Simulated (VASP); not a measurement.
Calculation: r2SCAN meta-GGA, VASP's PBE PAW potentials (set 64) (plane waves; VASP).

VASP ran on this input.

INCAR:
```
# general
SYSTEM  = Cu
PREC    = Accurate
ENCUT   = 480   # plane-wave cut-off (eV)
LREAL   = .FALSE.   # projection in real space or not
LASPH   = .TRUE.

# electronic loop
EDIFF   = 1E-7   # SCF stop (eV)
NELM    = 100   # most electronic steps
ALGO    = Normal
LMAXMIX = 4   # l cut-off of mixed one-centre charges
LMIXTAU = .TRUE.

# smearing
ISMEAR  = 1
SIGMA   = 0.1

# functional
METAGGA = R2SCAN

# ions
ISIF    = 2   # forces and stress, cell fixed

# output
LWAVE   = .FALSE.
LCHARG  = .FALSE.
```

**KPOINTS**
```
Automatic mesh
0
Gamma
 16 16 16
0 0 0
```

**POSCAR**
```
Cu
2.5670350
  0.0000000000   0.7071067721   0.7071067721
  0.6966569184   0.0000000000   0.7071067721
  0.6966569184   0.7071067721   0.0000000000
Cu
1
direct
  0.0000000000   0.0000000000   0.0000000000
```

POTCAR, in this order: Cu (PBE.64 set). Program: vasp_std.

Output

**OSZICAR**
```
       N       E                     dE             d eps       ncg     rms          rms(c)
DAV:   1     0.270026982677E+02    0.27003E+02   -0.55358E+03  6499   0.197E+03
DAV:   2    -0.129081618011E+02   -0.39911E+02   -0.37937E+02  6295   0.198E+02
DAV:   3    -0.133742987664E+02   -0.46614E+00   -0.46501E+00  7267   0.314E+01
DAV:   4    -0.133781678333E+02   -0.38691E-02   -0.38686E-02  7507   0.259E+00
DAV:   5    -0.133782220680E+02   -0.54235E-04   -0.54234E-04  7372   0.244E-01    0.781E+00
DAV:   6    -0.114611298723E+02    0.19171E+01   -0.28459E+01  6647   0.128E+02    0.583E+00
DAV:   7    -0.108322547055E+02    0.62888E+00   -0.57673E+00  6705   0.549E+01    0.460E-01
DAV:   8    -0.108325440195E+02   -0.28931E-03   -0.16528E-01  7168   0.937E+00    0.995E-01
DAV:   9    -0.108217722755E+02    0.10772E-01   -0.15114E-01  8222   0.897E+00    0.405E-02
DAV:  10    -0.108231361056E+02   -0.13638E-02   -0.23796E-03  7178   0.653E-01    0.114E-01
DAV:  11    -0.108230929237E+02    0.43182E-04   -0.42461E-04  8836   0.402E-01    0.527E-02
DAV:  12    -0.108230845045E+02    0.84192E-05   -0.61381E-04  7074   0.515E-01    0.233E-02
DAV:  13    -0.108230927354E+02   -0.82309E-05   -0.65589E-05  6681   0.162E-01    0.189E-03
DAV:  14    -0.108230952149E+02   -0.24795E-05   -0.29236E-06  6584   0.272E-02    0.155E-03
DAV:  15    -0.108230959378E+02   -0.72290E-06   -0.10037E-06  6966   0.235E-02    0.300E-04
DAV:  16    -0.108230958052E+02    0.13260E-06   -0.65957E-08  3757   0.375E-03    0.473E-04
DAV:  17    -0.108230957702E+02    0.35036E-07   -0.50420E-08  3254   0.426E-03
   1 F= -.10823096E+02 E0= -.10823078E+02  d E =-.540567E-04
```

File OUTCAR:
```
------------------------ aborting loop because EDIFF is reached ----------------------------------------
  FORCE on cell =-STRESS in cart. coord.  units (eV):
  Direction    XX          YY          ZZ          XY          YZ          ZX
  --------------------------------------------------------------------------------------
  Total       -0.2937079     -0.3061372     -0.3061372      0.0000000      0.0000000      0.0000000
  in kB      -39.9311600    -41.6209863    -41.6209863      0.0000000      0.0000000      0.0000000
  external PRESSURE =     -41.0577109 kB  Pullay stress =       0.0000000 kB
  volume of cell :       11.78
      direct lattice vectors                 reciprocal lattice vectors
     0.000000000  1.815167833  1.815167833    -0.279588472  0.275456622  0.275456622
     1.788342692  0.000000000  1.815167833     0.279588472 -0.275456622  0.275456622
     1.788342692  1.815167833  0.000000000     0.279588472  0.275456622 -0.275456622
 POSITION                                       TOTAL-FORCE (eV/Angst)
 -----------------------------------------------------------------------------------
      0.00000      0.00000      0.00000         0.000000      0.000000     -0.000000
 -----------------------------------------------------------------------------------
    total drift:                                0.000000      0.000000      0.000000
  FREE ENERGIE OF THE ION-ELECTRON SYSTEM (eV)
  ---------------------------------------------------
  free  energy   TOTEN  =       -10.8230957702 eV

  energy  without entropy=      -10.8230417135  energy(sigma->0) =      -10.82307775
```
(Selected blocks of OUTCAR.)

The compound is Cu in the fcc structure. This cell was strained or had an atom moved on purpose.
